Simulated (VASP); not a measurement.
All values below come from HSE06 screened hybrid, VASP's PBE PAW potentials (set 64) (plane waves; VASP).

A VASP calculation is set up with these files.

### INCAR
```
SYSTEM=Ge64H
PREC=Normal; ENCUT=400; LREAL=Auto
LASPH=T; ISYM=0
EDIFF=1E-5; NELM=50; NELMIN=4
ALGO=Normal; LMAXMIX=4
ISMEAR=0; SIGMA=0.05
GGA=PE; LHFCALC=T; AEXX=0.25
HFSCREEN=0.2; PRECFOCK=Fast
ISPIN=2; MAGMOM=65*0.0154; NUPDOWN=1
ISIF=0
LWAVE=F; LCHARG=F; LORBIT=10
```

File POSCAR:
```
Ge64H
1
   11.5673955220     0.0000000000     0.0000000000
    0.0000000000    11.5673955220     0.0000000000
    0.0000000000     0.0000000000    11.5673955220
Ge H
64 1
Direct
  0.4993335451   0.9991403718   0.9998596915
  0.6268166750   0.1242303099   0.1239659201
  0.7516470344   0.2494382977   0.9973267459
  0.8745858291   0.3740627721   0.1259150504
  0.7484907290   0.9999549198   0.2485065801
  0.8743201674   0.1219078745   0.3771866949
  0.9988659908   0.0002708522   0.9991598041
  0.1250582831   0.1237267037   0.1263581523
  0.2477751554   0.2495430708   0.0003746887
  0.3741523670   0.3730008717   0.1283259166
  0.4984496848   0.4990046750   0.0015229271
  0.6255503325   0.6242388007   0.1257981911
  0.7486508175   0.7506914410   0.9990229395
  0.8752285414   0.8738876595   0.1258530393
  0.2472833120   0.9967467270   0.2484206964
  0.3787644172   0.1160321289   0.3721276201
  0.4988044473   0.2485940052   0.2491854481
  0.6232180779   0.3736813659   0.3759602317
  0.7477433439   0.4999855079   0.2497778062
  0.8749563630   0.6239485112   0.3756283611
  0.4995342527   0.9960366995   0.5013801479
  0.6241470610   0.1248544113   0.6252365102
  0.7477117476   0.2501436910   0.4996382141
  0.8744716386   0.3725976737   0.6279606681
  0.7486404767   0.0016483696   0.7480755892
  0.8772630342   0.1237118559   0.8735486373
  0.9976758075   0.5008573439   0.9998792306
  0.1252922498   0.6268175517   0.1228966628
  0.2485773990   0.7531182080   0.9965223192
  0.3758770989   0.8724126398   0.1255744132
  0.9961648776   0.2482602501   0.2496236855
  0.1203034053   0.3784914941   0.3712299371
  0.2472695890   0.5025839637   0.2472753516
  0.3741188679   0.6217304762   0.3769159349
  0.4984184830   0.7482236036   0.2508040034
  0.6267075412   0.8729669342   0.3755172438
  0.0017560420   0.0033723907   0.5014720744
  0.1362886628   0.1348482457   0.6147104680
  0.2780739046   0.2782051978   0.4718262690
  0.3788978652   0.3780082414   0.6339505363
  0.4987666342   0.5003388283   0.5007778468
  0.6269499992   0.6255938611   0.6252696897
  0.7518015545   0.7522177542   0.4999713793
  0.8770689245   0.8761570725   0.6261810613
  0.2466432101   0.0039177204   0.7456749484
  0.3739936291   0.1214318318   0.8772468120
  0.4992774337   0.2483418545   0.7536814454
  0.6265080751   0.3741445289   0.8769643729
  0.7484561557   0.5009044487   0.7497343321
  0.8750451976   0.6238683256   0.8758457307
  0.9980024458   0.7498410441   0.2485742483
  0.1231165528   0.8731037432   0.3765057939
  0.9962964887   0.4999853204   0.5013335326
  0.1251597810   0.6234770767   0.6262075913
  0.2477259978   0.7494313871   0.5001783350
  0.3740731049   0.8726173558   0.6283418024
  0.0020477268   0.2481615242   0.7460535100
  0.1231150767   0.3733069081   0.8769146795
  0.2473426168   0.5012888919   0.7531223507
  0.3761138082   0.6244829927   0.8773362030
  0.4994816618   0.7496947380   0.7500433804
  0.6257930673   0.8747467973   0.8748384530
  0.9988124575   0.7504325086   0.7494134127
  0.1253884408   0.8761686088   0.8736413111
  0.3653588415   0.3617087691   0.3879283757
```

**KPOINTS**
```
Automatic mesh
0
Gamma
1 1 1
0 0 0
```

POTCAR, in this order: Ge H (PBE.64 set). Program: vasp_gam. Read from the step before: WAVECAR.

Output

File OUTCAR:
```
 ion  position               nearest neighbor table
   1  0.499  0.999  1.000-  46 2.47  62 2.51  30 2.51   2 2.52
   2  0.627  0.124  0.124-   5 2.47   3 2.52   1 2.52  17 2.52
   3  0.752  0.249  0.997-  48 2.47  26 2.51   4 2.51   2 2.52
   4  0.875  0.374  0.126-  31 2.48  27 2.51   3 2.51  19 2.52
   5  0.748  1.000  0.249-   2 2.47  14 2.51  36 2.51   6 2.51
   6  0.874  0.122  0.377-  37 2.47  31 2.51   5 2.51  23 2.52
   7  0.999  0.000  0.999-  26 2.48  64 2.51  14 2.52   8 2.52
   8  0.125  0.124  0.126-  15 2.48   9 2.50  31 2.52   7 2.52
   9  0.248  0.250  0.000-  58 2.48   8 2.50  46 2.52  10 2.52
  10  0.374  0.373  0.128-  17 2.47  33 2.51  11 2.52   9 2.52
  11  0.498  0.499  0.002-  60 2.48  12 2.52  10 2.52  48 2.52
  12  0.626  0.624  0.126-  19 2.47  35 2.51  13 2.51  11 2.52
  13  0.749  0.751  0.999-  62 2.48  12 2.51  50 2.51  14 2.52
  14  0.875  0.874  0.126-  51 2.47   5 2.51  13 2.52   7 2.52
  15  0.247  0.997  0.248-   8 2.48  16 2.50  30 2.51  52 2.51
  16  0.379  0.116  0.372-  21 2.47  39 2.49  15 2.50  17 2.51
  17  0.499  0.249  0.249-  10 2.47  16 2.51  18 2.51   2 2.52
  18  0.623  0.374  0.376-  23 2.48  41 2.51  17 2.51  19 2.52
  19  0.748  0.500  0.250-  12 2.47   4 2.52  18 2.52  20 2.52
  20  0.875  0.624  0.376-  53 2.48  43 2.51  51 2.51  19 2.52
  21  0.500  0.996  0.501-  16 2.47  56 2.51  36 2.51  22 2.52
  22  0.624  0.125  0.625-  25 2.47  23 2.50  47 2.52  21 2.52
  23  0.748  0.250  0.500-  18 2.48  22 2.50   6 2.52  24 2.52
  24  0.874  0.373  0.628-  57 2.47  53 2.51  49 2.51  23 2.52
  25  0.749  0.002  0.748-  22 2.47  44 2.51  26 2.51  62 2.51
  26  0.877  0.124  0.874-   7 2.48   3 2.51  25 2.51  57 2.52
  27  0.998  0.501  1.000-  50 2.47   4 2.51  58 2.51  28 2.52
  28  0.125  0.627  0.123-  33 2.48  29 2.51  51 2.51  27 2.52
  29  0.249  0.753  0.997-  64 2.47  60 2.51  30 2.51  28 2.51
  30  0.376  0.872  0.126-  35 2.48  15 2.51  29 2.51   1 2.51
  31  0.996  0.248  0.250-   4 2.48   6 2.51  32 2.51   8 2.52
  32  0.120  0.378  0.371-  39 2.46  33 2.50  53 2.51  31 2.51
  33  0.247  0.503  0.247-  28 2.48  32 2.50  10 2.51  34 2.51
  34  0.374  0.622  0.377-  41 2.47  33 2.51  35 2.52  55 2.52
  35  0.498  0.748  0.251-  30 2.48  12 2.51  34 2.52  36 2.52
  36  0.627  0.873  0.376-  43 2.47   5 2.51  21 2.51  35 2.52
  37  0.002  0.003  0.501-   6 2.47  44 2.52  52 2.52  38 2.54
  38  0.136  0.135  0.615-  45 2.49  57 2.54  37 2.54  39 2.86
  39  0.278  0.278  0.472-  65 1.70  32 2.46  16 2.49  40 2.49  38 2.86
  40  0.379  0.378  0.634-  47 2.47  39 2.49  59 2.50  41 2.51
  41  0.499  0.500  0.501-  34 2.47  40 2.51  18 2.51  42 2.52
  42  0.627  0.626  0.625-  49 2.48  61 2.51  43 2.52  41 2.52
  43  0.752  0.752  0.500-  36 2.47  44 2.51  20 2.51  42 2.52
  44  0.877  0.876  0.626-  63 2.48  43 2.51  25 2.51  37 2.52
  45  0.247  0.004  0.746-  38 2.49  56 2.51  46 2.52  64 2.52
  46  0.374  0.121  0.877-   1 2.47  47 2.51  45 2.52   9 2.52
  47  0.499  0.248  0.754-  40 2.47  46 2.51  48 2.51  22 2.52
  48  0.627  0.374  0.877-   3 2.47  49 2.51  47 2.51  11 2.52
  49  0.748  0.501  0.750-  42 2.48  50 2.51  48 2.51  24 2.51
  50  0.875  0.624  0.876-  27 2.47  49 2.51  13 2.51  63 2.52
  51  0.998  0.750  0.249-  14 2.47  20 2.51  28 2.51  52 2.51
  52  0.123  0.873  0.377-  55 2.48  15 2.51  51 2.51  37 2.52
  53  0.996  0.500  0.501-  20 2.48  32 2.51  24 2.51  54 2.52
  54  0.125  0.623  0.626-  59 2.48  55 2.50  63 2.51  53 2.52
  55  0.248  0.749  0.500-  52 2.48  54 2.50  34 2.52  56 2.52
  56  0.374  0.873  0.628-  61 2.47  21 2.51  45 2.51  55 2.52
  57  0.002  0.248  0.746-  24 2.47  26 2.52  58 2.52  38 2.54
  58  0.123  0.373  0.877-   9 2.48  27 2.51  59 2.51  57 2.52
  59  0.247  0.501  0.753-  54 2.48  40 2.50  58 2.51  60 2.51
  60  0.376  0.624  0.877-  11 2.48  29 2.51  61 2.51  59 2.51
  61  0.499  0.750  0.750-  56 2.47  60 2.51  62 2.51  42 2.51
  62  0.626  0.875  0.875-  13 2.48   1 2.51  61 2.51  25 2.51
  63  0.999  0.750  0.749-  44 2.48  54 2.51  64 2.51  50 2.52
  64  0.125  0.876  0.874-  29 2.47   7 2.51  63 2.51  45 2.52
  65  0.365  0.362  0.388-  39 1.70
 Subroutine IBZKPT returns following result:
 Found      1 irreducible k-points:

 Following reciprocal coordinates:
            Coordinates               Weight
  0.000000  0.000000  0.000000      1.000000
 Subroutine IBZKPT_HF returns following result:
   k-points           NKPTS =      1   k-points in BZ     NKDIM =      1   number of bands    NBANDS=    164
   number of dos      NEDOS =    301   number of ions     NIONS =     65
...
```

**OSZICAR**
```
       N       E                     dE             d eps       ncg     rms          rms(c)
DAV:   1    -0.335892563991E+03   -0.33589E+03   -0.22498E+01   656   0.114E+01    0.688E+00
DAV:   2    -0.336219414562E+03   -0.32685E+00   -0.53566E-01   692   0.110E+00    0.453E+00
DAV:   3    -0.336188975264E+03    0.30439E-01   -0.63853E-02   712   0.350E-01    0.268E+00
DAV:   4    -0.336172667664E+03    0.16308E-01   -0.20678E-02   720   0.205E-01    0.155E+00
DAV:   5    -0.336165638799E+03    0.70289E-02   -0.69955E-03   712   0.132E-01    0.895E-01
DAV:   6    -0.336162898760E+03    0.27400E-02   -0.24921E-03   736   0.868E-02    0.514E-01
DAV:   7    -0.336162405410E+03    0.49335E-03   -0.10939E-03   696   0.574E-02    0.300E-01
DAV:   8    -0.336163099714E+03   -0.69430E-03   -0.78577E-04   712   0.446E-02    0.187E-01
DAV:   9    -0.336164514413E+03   -0.14147E-02   -0.85727E-04   712   0.454E-02    0.141E-01
DAV:  10    -0.336166477498E+03   -0.19631E-02   -0.10176E-03   712   0.505E-02    0.131E-01
DAV:  11    -0.336168911499E+03   -0.24340E-02   -0.12264E-03   704   0.558E-02    0.133E-01
DAV:  12    -0.336171728244E+03   -0.28167E-02   -0.14916E-03   724   0.601E-02    0.135E-01
DAV:  13    -0.336174796059E+03   -0.30678E-02   -0.18081E-03   712   0.627E-02    0.135E-01
DAV:  14    -0.336177957375E+03   -0.31613E-02   -0.21565E-03   736   0.635E-02    0.131E-01
DAV:  15    -0.336181059504E+03   -0.31021E-02   -0.24942E-03   720   0.630E-02    0.127E-01
DAV:  16    -0.336183972283E+03   -0.29128E-02   -0.27512E-03   728   0.613E-02    0.121E-01
DAV:  17    -0.336186592256E+03   -0.26200E-02   -0.28519E-03   728   0.588E-02    0.116E-01
DAV:  18    -0.336188844724E+03   -0.22525E-02   -0.27506E-03   728   0.556E-02    0.111E-01
DAV:  19    -0.336190689374E+03   -0.18447E-02   -0.24575E-03   736   0.515E-02    0.104E-01
DAV:  20    -0.336192125110E+03   -0.14357E-02   -0.20378E-03   736   0.468E-02    0.969E-02
DAV:  21    -0.336193187062E+03   -0.10620E-02   -0.15734E-03   720   0.416E-02    0.883E-02
DAV:  22    -0.336193935554E+03   -0.74849E-03   -0.11393E-03   740   0.362E-02    0.788E-02
DAV:  23    -0.336194440774E+03   -0.50522E-03   -0.77694E-04   712   0.310E-02    0.689E-02
DAV:  24    -0.336194769708E+03   -0.32893E-03   -0.50417E-04   728   0.260E-02    0.590E-02
DAV:  25    -0.336194978106E+03   -0.20840E-03   -0.31219E-04   704   0.215E-02    0.497E-02
DAV:  26    -0.336195108018E+03   -0.12991E-03   -0.18691E-04   680   0.176E-02    0.412E-02
DAV:  27    -0.336195188703E+03   -0.80685E-04   -0.10887E-04   640   0.143E-02    0.337E-02
DAV:  28    -0.336195239406E+03   -0.50703E-04   -0.63409E-05   628   0.116E-02    0.273E-02
DAV:  29    -0.336195272037E+03   -0.32631E-04   -0.36346E-05   520   0.936E-03    0.221E-02
DAV:  30    -0.336195293859E+03   -0.21823E-04   -0.23501E-05   440   0.777E-03    0.178E-02
DAV:  31    -0.336195309288E+03   -0.15429E-04   -0.16687E-05   412   0.650E-03    0.144E-02
DAV:  32    -0.336195320775E+03   -0.11487E-04   -0.12888E-05   384   0.546E-03    0.117E-02
DAV:  33    -0.336195329737E+03   -0.89620E-05   -0.10585E-05   376   0.470E-03
   1 F= -.33619533E+03 E0= -.33619524E+03  d E =-.170110E-03  mag=     1.0000
```

File OUTCAR:
```
------------------------ aborting loop because EDIFF is reached ----------------------------------------
  volume of cell :     1547.77
      direct lattice vectors                 reciprocal lattice vectors
    11.567395522  0.000000000  0.000000000     0.086449884  0.000000000  0.000000000
     0.000000000 11.567395522  0.000000000     0.000000000  0.086449884  0.000000000
     0.000000000  0.000000000 11.567395522     0.000000000  0.000000000  0.086449884
 POSITION                                       TOTAL-FORCE (eV/Angst)
 -----------------------------------------------------------------------------------
      5.77599     11.55745     11.56577         0.314131     -0.047172      0.022950
      7.25064      1.43702      1.43396        -0.282543      0.055132     -0.046251
      8.69460      2.88535     11.53647         0.260125     -0.001628      0.042630
     10.11668      4.32693      1.45651        -0.285230      0.008245     -0.061613
      8.65809     11.56687      2.87457         0.304466     -0.059830      0.045235
     10.11361      1.41016      4.36307        -0.276906      0.070687     -0.050390
     11.55428      0.00313     11.55768         0.271461     -0.078814      0.007345
      1.44660      1.43120      1.46163        -0.311752      0.045749     -0.049456
      2.86611      2.88656      0.00433         0.323342     -0.022878      0.027384
      4.32797      4.31465      1.48440        -0.303081      0.045915     -0.079266
      5.76576      5.77218      0.01762         0.271557     -0.059793      0.011966
      7.23599      7.22082      1.45516        -0.317661      0.033236     -0.024516
      8.65994      8.68354     11.55609         0.305866     -0.040222      0.013152
     10.12411     10.10860      1.45579        -0.309412      0.056100     -0.042550
      2.86042     11.52976      2.87358         0.283761     -0.088134      0.078795
      4.38132      1.34219      4.30455        -0.232866      0.147498     -0.022959
      5.76987      2.87559      2.88243         0.318250     -0.047606      0.011829
      7.20901      4.32252      4.34888        -0.312492      0.020050      0.021958
      8.64944      5.78353      2.88928         0.269956     -0.078037      0.061449
     10.12097      7.21746      4.34504        -0.288379      0.075017      0.011884
      5.77831     11.52155      5.79966         0.238886     -0.039622      0.007832
      7.21976      1.44424      7.23236        -0.298756      0.017059     -0.013209
      8.64908      2.89351      5.77951         0.303765     -0.036043      0.014625
     10.11536      4.30998      7.26387        -0.284833      0.084845     -0.059713
      8.65982      0.01907      8.65329         0.329555     -0.103213      0.080444
     10.14765      1.43102     10.10468        -0.295431      0.027335     -0.003264
     11.54051      5.79361     11.56600         0.314941     -0.055676      0.034830
      1.44931      7.25065      1.42159        -0.296330      0.038962     -0.026791
      2.87539      8.71162     11.52717         0.309036     -0.080336      0.060781
      4.34792     10.09154      1.45257        -0.282548      0.040782     -0.055093
     11.52303      2.87172      2.88750         0.273256      0.009095      0.057802
      1.39160      4.37816      4.29416        -0.269099     -0.003519      0.028842
      2.86027      5.81359      2.86033         0.293704     -0.082712      0.045449
      4.32758      7.19180      4.35994        -0.297691      0.082222     -0.013452
      5.76540      8.65500      2.90115         0.273761     -0.021893      0.033445
      7.24937     10.09795      4.34376        -0.292476      0.019394     -0.007412
      0.02031      0.03901      5.80073         0.321525     -0.055751     -0.066719
      1.57650      1.55984      7.11060        -0.477289     -0.187993      0.202730
      3.21659      3.21811      5.45780         0.548561      0.288954     -0.331940
      4.38286      4.37257      7.33316        -0.246134      0.036313     -0.125700
      5.76943      5.78762      5.79270         0.326081     -0.034035      0.028821
      7.25218      7.23649      7.23274        -0.279636      0.063572     -0.032382
      8.69639      8.70120      5.78337         0.254697     -0.060844     -0.019944
     10.14540     10.13486      7.24328        -0.282258      0.028157     -0.015651
      2.85302      0.04532      8.62552         0.326252     -0.061380      0.043689
      4.32613      1.40465     10.14746        -0.282447      0.074999     -0.051471
      5.77534      2.87267      8.71813         0.252678     -0.024210      0.028447
      7.24707      4.32788     10.14419        -0.289224      0.044124     -0.007810
      8.65769      5.79416      8.67247         0.292497     -0.068530      0.032308
     10.12199      7.21653     10.13125        -0.294397      0.061062     -0.024487
     11.54429      8.67371      2.87536         0.306519     -0.053870      0.044182
      1.42414     10.09954      4.35519        -0.308550      0.079746     -0.018789
     11.52456      5.78353      5.79912         0.274406     -0.074404     -0.015294
      1.44777      7.21201      7.24359        -0.315893      0.062599     -0.036197
      2.86554      8.66897      5.78576         0.323975     -0.043035      0.008049
      4.32705     10.09391      7.26828        -0.281018      0.082064     -0.066969
      0.02369      2.87058      8.62990         0.323432      0.039255      0.042067
      1.42412      4.31819     10.14362        -0.310644      0.044577     -0.065948
      2.86111      5.79861      8.71166         0.283162     -0.084484      0.074153
      4.35066      7.22364     10.14849        -0.286443      0.063669     -0.023657
      5.77770      8.67202      8.67605         0.314119     -0.052555      0.033792
      7.23880     10.11854     10.11960        -0.338719      0.029098      0.005738
     11.55366      8.68055      8.66876         0.264636     -0.026571      0.060905
      1.45042     10.13499     10.10575        -0.324204      0.014890      0.002104
      4.22625      4.18403      4.48732        -0.118018     -0.115611      0.131283
 -----------------------------------------------------------------------------------
    total drift:                               -0.154804     -0.047011     -0.036244
  FREE ENERGIE OF THE ION-ELECTRON SYSTEM (eV)
  ---------------------------------------------------
  free  energy   TOTEN  =      -336.1953297373 eV

  energy  without entropy=     -336.1951596275  energy(sigma->0) =     -336.19524468

  exchange ACFDT corr.  =         0.00000000  see jH, gK, PRB 81, 115126

 total charge

# of ion       s       p       d       tot
------------------------------------------
    1        1.123   1.256   0.059   2.437
    2        1.135   1.249   0.056   2.441
    3        1.122   1.258   0.058   2.438
    4        1.122   1.254   0.058   2.435
    5        1.124   1.256   0.058   2.439
    6        1.121   1.256   0.058   2.435
    7        1.121   1.256   0.057   2.435
    8        1.119   1.259   0.058   2.436
    9        1.120   1.256   0.058   2.433
   10        1.122   1.248   0.059   2.429
   11        1.121   1.250   0.057   2.428
   12        1.120   1.258   0.058   2.437
   13        1.121   1.256   0.058   2.434
   14        1.122   1.256   0.059   2.437
   15        1.121   1.260   0.058   2.439
   16        1.131   1.253   0.060   2.443
   17        1.131   1.238   0.063   2.431
   18        1.122   1.247   0.058   2.428
   19        1.122   1.253   0.058   2.432
   20        1.122   1.254   0.058   2.435
   21        1.121   1.258   0.058   2.437
   22        1.119   1.260   0.058   2.437
   23        1.120   1.256   0.058   2.434
...
```
(Selected blocks of OUTCAR.)

The supercell is sampled at Γ alone, which is coarse: total energies, forces, pressure and levels can be off, energies of defects by several tenths of an eV. The unpaired electron is spread over the Ge atoms of the whole cell, with hardly any spin on H. The forces of about 0.3 eV/Å along x, which alternate in sign between neighbouring Ge atoms even far from H, belong to this small cell at Γ and not to an isolated defect. The atoms are held fixed in this run.

The cell is a supercell with a defect, built from Ge (diamond): H_i. The cell's shape comes from a PBE relaxation.
